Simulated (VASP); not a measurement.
Here is the system:

```xyz
2
Lattice="0.0000 2.1971 2.1971 2.1971 0.0000 2.1971 2.1971 2.1971 0.0000" Properties=species:S:1:pos:R:3 pbc="T T T"
Ta     0.0000     0.0000     0.0000
C      2.1971     2.1971     2.1971
```

Calculation: PW91 GGA, VASP's PBE PAW potentials (set 64) (plane waves; VASP 6.6.1). Numerical set-up: 520 eV cut-off, 14×14×14 Γ-centred mesh, first-order Methfessel-Paxton smearing of 0.10 eV, potentials Ta_pv C.

Question: Give the stress tensor in GPa (positive for a compressed cell).

Answer: 
```
22.73   0.00   0.00
 0.00  22.73   0.00
 0.00   0.00  22.73
```
The pressure is its mean diagonal, 22.73 GPa.

The compound is TaC in the rock salt structure. This cell is one point of a volume scan, at 0.94 of the reference volume. The electron count is odd and the run is not spin-polarised, which forces a metal.
